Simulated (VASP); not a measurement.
# Cr3CdN (Pm-3m) in VASP: single point with r2SCAN

Aim: the single point of Cr3CdN with r2SCAN.

All numbers are computed with VASP 6.6.1; they aren't measurements. Logs are shortened: lines on timing, memory, paths and dates and some standing lists are left out, and cuts for length are marked.

**1. The crystal as given**

It takes space group Pm-3m (No. 221, cubic). Conventional cell: a = 4.086 Å, b = 4.086 Å, c = 4.086 Å, α = 90.00°, β = 90.00°, γ = 90.00°. Cd (site symmetry m-3m) is surrounded by 12 Cr at 2.89 Å. Around N (site symmetry m-3m) lie 6 Cr at 2.04 Å. Cr (site symmetry 4/mmm) has 2 N at 2.04 Å as nearest neighbours.

The cell was built by a generator and needn't be a form met in nature.

**2. Single point, r2SCAN**

Input file POSCAR:

```
Cr3CdN
1.0
    4.0859571500      0.0000000000      0.0000000000
    0.0000000000      4.0859571500      0.0000000000
    0.0000000000      0.0000000000      4.0859571500
Cd N Cr
1 1 3
Direct
    0.0000000000      0.0000000000      0.0000000000
    0.5000000000      0.5000000000      0.5000000000
    0.0000000000      0.5000000000      0.5000000000
    0.5000000000      0.0000000000      0.5000000000
    0.5000000000      0.5000000000      0.0000000000
```

Input file INCAR.step1:

```
SYSTEM = Cr3CdN
ALGO     = Normal         ! electronic algorithm
EDIFF    = 1E-4           ! SCF threshold, eV
ENCUT    = 520            ! plane-wave cutoff, eV
GGA      = PE             ! functional
ISMEAR   = -5             ! smearing method
LASPH    = .TRUE.         ! aspherical terms in the spheres
LCHARG   = .FALSE.        ! write CHGCAR
LMAXMIX  = 4              ! l up to which the mixer works
LREAL    = .FALSE.        ! projectors in reciprocal space
LWAVE    = .TRUE.         ! write WAVECAR
NELM     = 100            ! most SCF steps
PREC     = Accurate       ! precision mode
SIGMA    = 0.1            ! smearing width, eV
```

Input file INCAR.step2:

```
SYSTEM = Cr3CdN
ALGO     = Normal         ! electronic algorithm
EDIFF    = 1E-6           ! SCF threshold, eV
ENCUT    = 520            ! plane-wave cutoff, eV
ISIF     = 2              ! what is computed and relaxed
ISMEAR   = -1             ! smearing method
ISTART   = 1            
LASPH    = .TRUE.         ! aspherical terms in the spheres
LCHARG   = .FALSE.        ! write CHGCAR
LMAXMIX  = 4              ! l up to which the mixer works
LMIXTAU  = .TRUE.       
LORBIT   = 10             ! projections on sites
LREAL    = .FALSE.        ! projectors in reciprocal space
LWAVE    = .FALSE.        ! write WAVECAR
METAGGA  = R2SCAN         ! meta-GGA
NELM     = 100            ! most SCF steps
PREC     = Accurate       ! precision mode
SIGMA    = 0.1            ! smearing width, eV
```

Input file KPOINTS:

```
k-points
0
G
  8 8 8
  0 0 0
```

Potentials or basis: VASP PAW PBE potentials, release 64 (Cd, N, Cr_pv).

The run is started by

```console
$ cat potpaw_PBE.64/Cd/POTCAR potpaw_PBE.64/N/POTCAR potpaw_PBE.64/Cr_pv/POTCAR > POTCAR
$ cp INCAR.step1 INCAR
$ mpirun -np 1 vasp_std > vasp.out
$ cp INCAR.step2 INCAR
$ mpirun -np 1 vasp_std > vasp.out
```

OUTCAR:

```text
SYSTEM = Cr3CdN
   EDIFF = 1E-6
   ENCUT = 520
   ISIF = 2
   ISMEAR = -1
   ISTART = 1
   LASPH = .TRUE.
   LORBIT = 10
   LREAL = .FALSE.
   METAGGA = R2SCAN
   NELM = 100
   PREC = Accurate

 ion  position               nearest neighbor table
   1  0.000  0.000  0.000-   3 2.89   4 2.89   5 2.89   3 2.89   4 2.89   3 2.89   5 2.89   3 2.89
                             4 2.89   5 2.89   4 2.89   5 2.89
   2  0.500  0.500  0.500-   3 2.04   4 2.04   5 2.04   5 2.04   4 2.04   3 2.04
   3  0.000  0.500  0.500-   2 2.04   2 2.04   4 2.89   5 2.89   1 2.89   5 2.89   1 2.89   4 2.89
                             1 2.89   1 2.89   4 2.89   5 2.89   5 2.89   4 2.89
   4  0.500  0.000  0.500-   2 2.04   2 2.04   3 2.89   5 2.89   1 2.89   5 2.89   1 2.89   3 2.89
                             5 2.89   5 2.89   1 2.89   3 2.89   1 2.89   3 2.89
   5  0.500  0.500  0.000-   2 2.04   2 2.04   3 2.89   4 2.89   1 2.89   3 2.89   4 2.89   1 2.89
                             4 2.89   4 2.89   1 2.89   3 2.89   3 2.89   1 2.89

  LATTYP: Found a simple cubic cell.
 ALAT       =     4.0859571500

  Lattice vectors:

 A1 = (   4.0859571500,   0.0000000000,   0.0000000000)
 A2 = (   0.0000000000,   4.0859571500,   0.0000000000)
 A3 = (   0.0000000000,   0.0000000000,   4.0859571500)

Analysis of symmetry for initial positions (statically):
=====================================================================
 Subroutine PRICEL returns:
 Original cell was already a primitive cell.

 Routine SETGRP: Setting up the symmetry group for a
 simple cubic supercell.

 Subroutine GETGRP returns: Found 48 space group operations
 (whereof 48 operations were pure point group operations)
 out of a pool of 48 trial point group operations.

The static configuration has the point symmetry O_h .

Analysis of symmetry for dynamics (positions and initial velocities):
=====================================================================
 Subroutine PRICEL returns:
 Original cell was already a primitive cell.

 Routine SETGRP: Setting up the symmetry group for a
 simple cubic supercell.

 Subroutine GETGRP returns: Found 48 space group operations
 (whereof 48 operations were pure point group operations)
 out of a pool of 48 trial point group operations.

The dynamic configuration has the point symmetry O_h .

 Subroutine INISYM returns: Found 48 space group operations
 (whereof 48 operations are pure point group operations),
 and found     1 'primitive' translations

----------------------------------------------------------------------------------------

                                     Primitive cell

  volume of cell :      68.2152

  direct lattice vectors                    reciprocal lattice vectors
[... 109 lines left out ...]
   EFERMI_NEDOS =   21; number of points for ismear=-14 and -15
   IALGO  =     38    algorithm
   IMIX   =      4    mixing-type and parameters
     AMIX     =   0.40;   BMIX     =  1.00
     AMIX_MAG =   1.60;   BMIX_MAG =  1.00
  volume/ion in A,a.u.               =      13.64        92.07
  Fermi-wavevector in a.u.,A,eV,Ry     =   1.505011  2.844058 30.817983  2.265058
  Thomas-Fermi vector in A             =   2.615916
   LORBIT       =     10    0 simple, 1 ext, 2 COOP (PROOUT), +10 PAW based schemes
   METAGGA = R2SCAN    functional components
   LHFCALC =     F    Hartree Fock is set to
   AEXX    =    0.0000 exact exchange contribution
   IVDW    =     0    specifies the selected vdW correction
   LEPSILON=     F    determine dielectric tensor
   LRPA    =     F    only Hartree local field effects (RPA)
 non-spin polarized calculation
  energy-cutoff  :      520.00
  volume of cell :       68.22
 maximum number of plane-waves:      1856
   NGX = 15   NGY = 15   NGZ = 15

 number of electron      52.9999909 magnetization

 Free energy of the ion-electron system (eV)
  ---------------------------------------------------
  ext. energy  EPLUGINS =         0.00000000
  ---------------------------------------------------
  free energy    TOTEN  =       -72.66645863 eV

  energy without entropy =      -72.44977699  energy(sigma->0) =      -72.55811781

 E-fermi :   6.8728     XC(G=0): -13.3093

 val. band max:        6.8601382522   @ k =   0.2500   0.1250   0.0000
 cond. band min:       6.8814673189   @ k =   0.3750   0.2500   0.1250
 fundamental gap:      0.0213290667
 Fermi energy:         6.8727707466

 k-point     1 :       0.0000    0.0000    0.0000
  band No.  band energies     occupation
      1     -38.0992      2.00000
      2     -38.0992      2.00000
      3     -38.0992      2.00000
      4     -37.9155      2.00000
      5     -37.9155      2.00000
      6     -37.9155      2.00000
[... 805 lines left out ...]
     30       7.5753      0.00178
     31       7.7895      0.00021

 [... further k-points ...]

------------------------ aborting loop because EDIFF is reached ----------------------------------------

  FORCE on cell =-STRESS in cart. coord.  units (eV):
  Direction    XX          YY          ZZ          XY          YZ          ZX
  --------------------------------------------------------------------------------------
  -------------------------------------------------------------------------------------
  Total      -10.7374716    -10.7374716    -10.7374716     -0.0000000      0.0000000     -0.0000000
  in kB     -252.1919299   -252.1919299   -252.1919299     -0.0000000      0.0000000     -0.0000000
  external PRESSURE =    -252.1919299 kB  Pullay stress =       0.0000000 kB

 VOLUME and BASIS-vectors are now :
 -----------------------------------------------------------------------------
  energy-cutoff  :      520.00
  volume of cell :       68.22
      direct lattice vectors                 reciprocal lattice vectors
     4.085957150  0.000000000  0.000000000     0.244740697  0.000000000  0.000000000
     0.000000000  4.085957150  0.000000000     0.000000000  0.244740697  0.000000000
     0.000000000  0.000000000  4.085957150     0.000000000  0.000000000  0.244740697

 POSITION                                       TOTAL-FORCE (eV/Angst)
 -----------------------------------------------------------------------------------
      0.00000      0.00000      0.00000         0.000000      0.000000      0.000000
      2.04298      2.04298      2.04298         0.000000      0.000000      0.000000
      0.00000      2.04298      2.04298         0.000000      0.000000      0.000000
      2.04298      0.00000      2.04298         0.000000      0.000000      0.000000
      2.04298      2.04298      0.00000         0.000000      0.000000      0.000000
 -----------------------------------------------------------------------------------
    total drift:                                0.000000      0.000000     -0.000000

  FREE ENERGIE OF THE ION-ELECTRON SYSTEM (eV)
  ---------------------------------------------------
  free  energy   TOTEN  =       -72.6664586255 eV

  energy  without entropy=      -72.4497769903  energy(sigma->0) =      -72.55811781

 total charge

# of ion       s       p       d       tot
------------------------------------------
    1        0.534   0.460   9.452  10.446
    2        1.253   2.460   0.000   3.713
    3        0.440   6.260   4.103  10.803
    4        0.440   6.260   4.103  10.803
    5        0.440   6.260   4.103  10.803
--------------------------------------------------
tot          3.107  21.700  21.761  46.567
```

OUTCAR.step1:

```text
SYSTEM = Cr3CdN
   EDIFF = 1E-4
   ENCUT = 520
   GGA = PE
   ISMEAR = -5
   LASPH = .TRUE.
[... 1055 lines left out ...]
      0.00000      2.04298      2.04298         0.000000      0.000000      0.000000
      2.04298      0.00000      2.04298         0.000000      0.000000      0.000000
      2.04298      2.04298      0.00000         0.000000      0.000000      0.000000
 -----------------------------------------------------------------------------------
    total drift:                                0.000000      0.000000     -0.000000

  FREE ENERGIE OF THE ION-ELECTRON SYSTEM (eV)
  ---------------------------------------------------
  free  energy   TOTEN  =       -36.8241902204 eV

  energy  without entropy=      -36.8241902204  energy(sigma->0) =      -36.82419022
```

OSZICAR.step1:

```text
N       E                     dE             d eps       ncg     rms          rms(c)
DAV:   1     0.648941659117E+03    0.64894E+03   -0.30471E+04  2202   0.196E+03
DAV:   2     0.129981537130E+02   -0.63594E+03   -0.62725E+03  2170   0.575E+02
DAV:   3    -0.430456272075E+02   -0.56044E+02   -0.55103E+02  2868   0.164E+02
DAV:   4    -0.449404170530E+02   -0.18948E+01   -0.18730E+01  2599   0.294E+01
DAV:   5    -0.449992349463E+02   -0.58818E-01   -0.58687E-01  2734   0.466E+00    0.247E+01
DAV:   6    -0.395724020689E+02    0.54268E+01   -0.12844E+02  2898   0.753E+01    0.128E+01
DAV:   7    -0.369020973516E+02    0.26703E+01   -0.25027E+01  2881   0.357E+01    0.554E+00
DAV:   8    -0.368579706300E+02    0.44127E-01   -0.95141E-01  2646   0.621E+00    0.235E+00
DAV:   9    -0.368260909708E+02    0.31880E-01   -0.15458E-01  2979   0.218E+00    0.650E-01
DAV:  10    -0.368241619203E+02    0.19291E-02   -0.18716E-02  2687   0.109E+00    0.136E-01
DAV:  11    -0.368241902204E+02   -0.28300E-04   -0.94006E-04  2755   0.187E-01
   1 F= -.36824190E+02 E0= -.36824190E+02  d E =0.000000E+00
```

Wall time 3.4 min (1 thread of Intel Xeon Platinum 8375C at 2.90GHz (Ice Lake), shared host); peak memory 0.21 GiB.

Results:

| Quantity | Value |
| --- | --- |
| Free energy | -72.6665 eV |
| Pressure | -25.2 GPa |
| Band gap on the k mesh | none (metal or under the smearing width) |
| Valence electrons inside the program's atomic spheres | Cd 10.45; N 3.71; Cr 10.80 |

Levels at points of the mesh, in eV from the Fermi level:
| k point | band 23 | band 24 | band 25 | band 26 | band 27 | band 28 | band 29 | band 30 |
| --- | --- | --- | --- | --- | --- | --- | --- | --- |
| (0.00, 0.00, 0.00) | -1.73 | -1.73 | 0.46 | 0.46 | 0.46 | 0.51 | 0.51 | 1.13 |
| (0.50, 0.00, 0.00) | -1.76 | -0.87 | -0.52 | 0.22 | 0.24 | 0.24 | 0.24 | 0.57 |
| (0.50, 0.50, 0.00) | -0.82 | -0.82 | -0.71 | -0.71 | -0.13 | 0.39 | 0.45 | 0.67 |
| (0.50, 0.50, 0.50) | -0.80 | -0.80 | -0.80 | -0.57 | -0.57 | -0.57 | 0.74 | 0.74 |

Caveat: so large a pressure means that the cell lies far from this level's equilibrium, or that cutoff or potentials fall short; the potentials were made for another functional, which shifts forces and pressure; the run has no spin polarisation. Spin polarisation is off, so any magnetic state and its effect on volume and gap are missing.
